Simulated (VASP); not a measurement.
NbN (rock salt) relaxed at rising pressure, in one space group throughout; other phases were not tried. The pressures are those reached. Calculation: PBEsol GGA, VASP's PBE PAW potentials (set 64) (plane waves; VASP 6.6.1).

| P (GPa) | V (Å³/atom) | k-mesh |
|---|---|---|
| -0.05 | 10.484 | 14×14×14 |
| 4.90 | 10.335 | 14×14×14 |
| 9.92 | 10.195 | 14×14×14 |
| 20.08 | 9.939 | 15×15×15 |
| 29.68 | 9.721 | 15×15×15 |

A change of mesh leaves a small step in the series.

### Question
Fit an equation of state and predict the volume at 44.89 GPa.

### Answer
Least squares on the third-order Birch-Murnaghan form, P = (3B0/2)(y⁷ − y⁵)[1 + (3/4)(B′ − 4)(y² − 1)] with y = (V0/V)^(1/3), gives V0 = 10.482 Å³/atom, B0 = 339 GPa and B′ = 4.0, and so 9.419 Å³/atom. The run gave 9.424 Å³/atom, +0.1 % from the fit.

Pressures at which the relaxation failed are left out.

The compound is NbN in the rock salt structure, the cubic δ form, which competes with hexagonal ones. VASP warned that the highest band is occupied, so more bands are needed.
